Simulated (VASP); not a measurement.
These are PBE GGA, VASP's PBE PAW potentials (set 64) (plane waves; VASP) values and carry that method's errors.

The input files of a VASP run:

**POSCAR**
```
PbF2
2.9970630
  0.0000000000   1.0000001220   1.0000001220
  1.0000001220   0.0000000000   1.0000001220
  1.0000001220   1.0000001220   0.0000000000
Pb F
1 2
Direct
  1.0000000000   0.0000000000   1.0000000000
  0.2750244959   0.2249755041   0.2249755041
  0.7500000000   0.7500000000   0.7500000000
```

INCAR:
```
SYSTEM = PbF2
PREC = Accurate
ENCUT = 600
EDIFF = 1E-7
NELM = 100
ALGO = Normal
LREAL = .FALSE.
LASPH = .TRUE.
ISMEAR = 0
SIGMA = 0.05
GGA = PE
LMAXMIX = 4
LWAVE = .FALSE.
LCHARG = .FALSE.
ISIF = 2
```

### KPOINTS
```
kpoints
0
gamma
6 6 6
0 0 0
```

POTCAR, in this order: Pb_d F (PBE.64 set). Program: vasp_std.

Output

OUTCAR:
```
 ion  position               nearest neighbor table
   1  0.000  0.000  0.000-   2 2.51   2 2.51   3 2.60   3 2.60   3 2.60   3 2.60   2 2.68   2 2.68
  LATTYP: Found a face centered cubic cell.
 ALAT       =     5.9941267310
 Subroutine PRICEL returns:
 Original cell was already a primitive cell.
 Subroutine GETGRP returns: Found  4 space group operations
The static configuration has the point symmetry C_2v.
The dynamic configuration has the point symmetry C_2v.
 Subroutine INISYM returns: Found  4 space group operations
 Subroutine IBZKPT returns following result:
 Found     46 irreducible k-points:

 Following reciprocal coordinates:
            Coordinates               Weight
  0.000000  0.000000  0.000000      1.000000
  0.166667  0.000000  0.000000      4.000000
  0.000000  0.166667  0.000000      4.000000
  0.333333  0.000000  0.000000      4.000000
  0.000000  0.333333  0.000000      4.000000
  0.500000  0.000000  0.000000      2.000000
  0.000000  0.500000  0.000000      2.000000
  0.166667  0.166667  0.000000      4.000000
  0.000000  0.166667  0.166667      2.000000
  0.333333  0.166667  0.000000      8.000000
  0.000000  0.333333  0.166667      4.000000
  0.166667  0.000000  0.333333      8.000000
  0.166667 -0.166667 -0.166667      4.000000
  0.500000  0.166667  0.000000      8.000000
  0.000000  0.500000  0.166667      4.000000
  0.166667  0.000000  0.500000      8.000000
  0.333333 -0.166667 -0.166667      4.000000
 -0.333333  0.166667  0.000000      8.000000
  0.000000 -0.333333  0.166667      4.000000
  0.166667  0.000000 -0.333333      8.000000
  0.500000 -0.166667 -0.166667      4.000000
 -0.166667  0.166667  0.000000      8.000000
  0.000000 -0.166667  0.166667      2.000000
 -0.333333 -0.166667 -0.166667      2.000000
  0.333333  0.333333  0.000000      4.000000
  0.000000  0.333333  0.333333      2.000000
  0.500000  0.333333  0.000000      8.000000
  0.000000  0.500000  0.333333      4.000000
  0.333333  0.000000  0.500000      8.000000
  0.166667 -0.333333 -0.333333      4.000000
 -0.333333  0.333333  0.000000      8.000000
  0.000000 -0.333333  0.333333      2.000000
  0.333333 -0.333333 -0.333333      2.000000
  0.500000  0.500000  0.000000      2.000000
  0.000000  0.500000  0.500000      1.000000
  0.500000  0.333333  0.166667      4.000000
  0.166667  0.500000  0.333333      8.000000
  0.333333  0.166667  0.500000      8.000000
  0.166667  0.333333 -0.166667      4.000000
 -0.333333  0.333333  0.166667      8.000000
   k-points           NKPTS =     46   k-points in BZ     NKDIM =     46   number of bands    NBANDS=     18
   number of dos      NEDOS =    301   number of ions     NIONS =      3
   total plane-waves  NPLWV =  46656
   dimension x,y,z NGX =    36 NGY =   36 NGZ =   36
   dimension x,y,z NGXF=    72 NGYF=   72 NGZF=   72
   ions per type =               1   2
   PREC   = accura    normal or accurate (medium, high low for compatibility)
   ISTART =      0    job   : 0-new  1-cont  2-samecut
   ICHARG =      2    charge: 1-file 2-atom 10-const
   ISPIN  =      1    spin polarized calculation?
   LNONCOLLINEAR =      F non collinear calculations
   LSORBIT =      F    spin-orbit coupling
   INIWAV =      1    electr: 0-lowe 1-rand  2-diag
   ENCUT  =  600.0 eV  44.10 Ry    6.64 a.u.   8.47  8.47  8.47*2*pi/ulx,y,z
   NELM   =    100;   NELMIN=  2; NELMDL= -5     # of ELM steps
   EDIFF  = 0.1E-06   stopping-criterion for ELM
   LREAL  =      F    real-space projection
   NLSPLINE    = F    spline interpolate recip. space projectors
   LMAXMIX     =    4 max onsite mixed and CHGCAR
   VOSKOWN=      0    Vosko Wilk Nusair interpolation
...
```

**OSZICAR**
```
       N       E                     dE             d eps       ncg     rms          rms(c)
DAV:   1     0.321625979251E+03    0.32163E+03   -0.16290E+04  1656   0.195E+03
DAV:   2     0.132634872859E+02   -0.30836E+03   -0.29665E+03  1938   0.475E+02
DAV:   3    -0.154266151579E+02   -0.28690E+02   -0.28340E+02  1934   0.161E+02
DAV:   4    -0.163084972334E+02   -0.88188E+00   -0.88069E+00  1800   0.287E+01
DAV:   5    -0.163365745201E+02   -0.28077E-01   -0.28076E-01  1860   0.522E+00    0.806E+00
DAV:   6    -0.143461273077E+02    0.19904E+01   -0.10626E+01  2152   0.272E+01    0.278E+00
DAV:   7    -0.143353708631E+02    0.10756E-01   -0.46954E-01  1674   0.476E+00    0.158E+00
DAV:   8    -0.143291001043E+02    0.62708E-02   -0.10534E-01  1660   0.400E+00    0.481E-01
DAV:   9    -0.143269604634E+02    0.21396E-02   -0.19937E-02  1874   0.109E+00    0.105E-01
DAV:  10    -0.143281428345E+02   -0.11824E-02   -0.16760E-03  1664   0.468E-01    0.292E-02
DAV:  11    -0.143281312476E+02    0.11587E-04   -0.11423E-04  1758   0.115E-01    0.139E-02
DAV:  12    -0.143281408497E+02   -0.96021E-05   -0.55562E-05  1912   0.821E-02    0.101E-02
DAV:  13    -0.143281398070E+02    0.10427E-05   -0.12574E-05  1768   0.405E-02    0.148E-03
DAV:  14    -0.143281399042E+02   -0.97202E-07   -0.66135E-07  1710   0.743E-03
   1 F= -.14328140E+02 E0= -.14328140E+02  d E =-.199996E-19
```

### OUTCAR
```
------------------------ aborting loop because EDIFF is reached ----------------------------------------
  FORCE on cell =-STRESS in cart. coord.  units (eV):
  Direction    XX          YY          ZZ          XY          YZ          ZX
  --------------------------------------------------------------------------------------
  Total        0.1465654      0.0720609      0.0720609      0.0000000      0.3431435      0.0000000
  in kB        4.3613824      2.1443343      2.1443343      0.0000000     10.2110077      0.0000000
  external PRESSURE =       2.8833503 kB  Pullay stress =       0.0000000 kB
  volume of cell :       53.84
      direct lattice vectors                 reciprocal lattice vectors
     0.000000000  2.997063365  2.997063365    -0.166829973  0.166829973  0.166829973
     2.997063365  0.000000000  2.997063365     0.166829973 -0.166829973  0.166829973
     2.997063365  2.997063365  0.000000000     0.166829973  0.166829973 -0.166829973
 POSITION                                       TOTAL-FORCE (eV/Angst)
 -----------------------------------------------------------------------------------
      0.00000      0.00000      0.00000        -0.089899     -0.000000     -0.000000
      1.34853      1.49853      1.49853         0.349827      0.000000      0.000000
      4.49560      4.49560      4.49560        -0.259928     -0.000000     -0.000000
 -----------------------------------------------------------------------------------
    total drift:                                0.000311     -0.000001     -0.000001
  FREE ENERGIE OF THE ION-ELECTRON SYSTEM (eV)
  ---------------------------------------------------
  free  energy   TOTEN  =       -14.3281399042 eV

  energy  without entropy=      -14.3281399042  energy(sigma->0) =      -14.32813990
```
(Selected blocks of OUTCAR.)

The compound is PbF2 in the fluorite structure, the β form. This cell was strained or had an atom moved on purpose.
